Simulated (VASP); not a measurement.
Output of a VASP run:

### OSZICAR
```
       N       E                     dE             d eps       ncg     rms          rms(c)
DAV:   1     0.628449447064E+03    0.62845E+03   -0.29697E+04  3752   0.110E+03
DAV:   2    -0.908462331904E+01   -0.63753E+03   -0.60097E+03  3532   0.360E+02
DAV:   3    -0.595475269136E+02   -0.50463E+02   -0.48509E+02  3753   0.109E+02
DAV:   4    -0.610930154494E+02   -0.15455E+01   -0.15337E+01  3621   0.173E+01
DAV:   5    -0.611115096839E+02   -0.18494E-01   -0.18482E-01  3730   0.222E+00    0.255E+01
DAV:   6    -0.611744331343E+02   -0.62923E-01   -0.70211E+01  3642   0.603E+01    0.291E+01
DAV:   7    -0.552568236525E+02    0.59176E+01   -0.27945E+01  3401   0.428E+01    0.838E+00
DAV:   8    -0.557209964701E+02   -0.46417E+00   -0.22770E+00  3426   0.621E+00    0.453E+00
DAV:   9    -0.557971495263E+02   -0.76153E-01   -0.70108E-01  3590   0.500E+00    0.213E+00
DAV:  10    -0.557922043364E+02    0.49452E-02   -0.78613E-02  3488   0.173E+00    0.119E+00
DAV:  11    -0.557937249608E+02   -0.15206E-02   -0.23388E-02  3692   0.103E+00    0.386E-01
DAV:  12    -0.557947646707E+02   -0.10397E-02   -0.40362E-03  3669   0.290E-01    0.156E-01
DAV:  13    -0.557948097256E+02   -0.45055E-04   -0.29363E-04  4046   0.924E-02    0.702E-02
DAV:  14    -0.557949213485E+02   -0.11162E-03   -0.12807E-04  3454   0.445E-02    0.468E-02
DAV:  15    -0.557949401555E+02   -0.18807E-04   -0.11259E-05  3538   0.158E-02    0.286E-02
DAV:  16    -0.557949421848E+02   -0.20293E-05   -0.50676E-06  3212   0.100E-02    0.191E-02
DAV:  17    -0.557949445082E+02   -0.23234E-05   -0.40840E-06  2481   0.117E-02    0.616E-03
DAV:  18    -0.557949446967E+02   -0.18849E-06   -0.13859E-06  1932   0.524E-03
   1 F= -.55794945E+02 E0= -.55681229E+02  d E =-.227432E+00  mag=    12.7237
```

**OUTCAR**
```
------------------------ aborting loop because EDIFF is reached ----------------------------------------
  FORCE on cell =-STRESS in cart. coord.  units (eV):
  Direction    XX          YY          ZZ          XY          YZ          ZX
  --------------------------------------------------------------------------------------
  Total        2.2185869      2.2185863     -0.6018763      0.0000000      0.0000000      0.0000000
  in kB       27.4257981     27.4257907     -7.4402932      0.0000000      0.0000000      0.0000000
  external PRESSURE =      15.8037652 kB  Pullay stress =       0.0000000 kB
  volume of cell :      129.61
      direct lattice vectors                 reciprocal lattice vectors
     3.539974000  0.000000000  0.000000000     0.282487950  0.163094516  0.000000000
    -1.769987000  3.065707000  0.000000000     0.000000000  0.326189032  0.000000000
     0.000000000  0.000000000 11.942549000     0.000000000  0.000000000  0.083734218
 POSITION                                       TOTAL-FORCE (eV/Angst)
 -----------------------------------------------------------------------------------
     -0.00000      2.04381      1.49282        -0.000000     -0.000000      0.026034
      1.76999      1.02190      7.46409         0.000000      0.000000      0.026034
      1.76999      1.02190     10.44973         0.000000      0.000000     -0.026034
     -0.00000      2.04381      4.47846        -0.000000     -0.000000     -0.026034
      0.00000      0.00000      0.00000        -0.000000     -0.000000      0.000000
      0.00000      0.00000      5.97127        -0.000000     -0.000000      0.000000
     -0.00000      2.04381      8.95691        -0.000000     -0.000000      0.000000
      1.76999      1.02190      2.98564        -0.000000      0.000000      0.000000
 -----------------------------------------------------------------------------------
    total drift:                               -0.001163      0.000421     -0.000006
  FREE ENERGIE OF THE ION-ELECTRON SYSTEM (eV)
  ---------------------------------------------------
  free  energy   TOTEN  =       -55.7949446967 eV

  energy  without entropy=      -55.5675128513  energy(sigma->0) =      -55.68122877

 total charge

# of ion       s       p       d       tot
------------------------------------------
    1        0.286   6.238   5.079  11.602
    2        0.286   6.238   5.079  11.602
    3        0.286   6.238   5.079  11.602
    4        0.286   6.238   5.079  11.602
    5        1.225   1.556   0.054   2.834
    6        1.225   1.556   0.054   2.834
    7        1.229   1.536   0.057   2.822
    8        1.229   1.536   0.057   2.822
--------------------------------------------------
tot          6.049  31.136  20.535  57.720

 magnetization (x)

# of ion       s       p       d       tot
------------------------------------------
    1        0.050   0.025   3.133   3.209
    2        0.050   0.025   3.133   3.209
    3        0.050   0.025   3.133   3.209
    4        0.050   0.025   3.133   3.209
    5        0.011  -0.106   0.010  -0.086
    6        0.011  -0.106   0.010  -0.086
    7        0.012  -0.135   0.007  -0.115
    8        0.012  -0.135   0.007  -0.115
--------------------------------------------------
tot          0.246  -0.380  12.567  12.433
```
(Selected blocks of OUTCAR.)

File POSCAR:
```
MnAs
1
    3.5399740000     0.0000000000     0.0000000000
   -1.7699870000     3.0657070000     0.0000000000
    0.0000000000     0.0000000000    11.9425490000
Mn As
4 4
Direct
  0.3333330000   0.6666670000   0.1250000000
  0.6666670000   0.3333330000   0.6250000000
  0.6666670000   0.3333330000   0.8750000000
  0.3333330000   0.6666670000   0.3750000000
  0.0000000000   0.0000000000   0.0000000000
  0.0000000000   0.0000000000   0.5000000000
  0.3333330000   0.6666670000   0.7500000000
  0.6666670000   0.3333330000   0.2500000000
```

Write an INCAR and KPOINTS that could have produced this output.

This is not unique; one that fits is the input of the run itself, PBE GGA, plane waves, VASP's PBE PAW potentials (set 64).

INCAR:
```
LMAXMIX = 4
LORBIT = 11
ISMEAR = 0
LASPH = .True.   ! aspherical one-centre terms
LREAL = .False.   ! projection in real space or not
GGA = PE   ! PBE
NELM = 100   ! most electronic steps
ALGO = Normal
MAGMOM = 4*4.0 4*0.0
LWAVE = .False.
LCHARG = .False.
PREC = Accurate
SYSTEM = MnAs
SIGMA = 0.272
ENCUT = 300   ! plane-wave cut-off (eV)
EDIFF = 1E-6
ISIF = 2
ISPIN = 2
```

**KPOINTS**
```
kpoints
0
Gamma
7 7 2
0 0 0
```

POTCAR, in this order: Mn_pv As (PBE.64 set). Program: vasp_std.

At this cut-off the stress carries a Pulay error, which pulls relaxed volumes low. The moments were started parallel, and other spin orders were not tried in this run.

The structure was generated: MnAs was put into an ordered model structure, which need not be its known phase. The cell was not relaxed at this level.
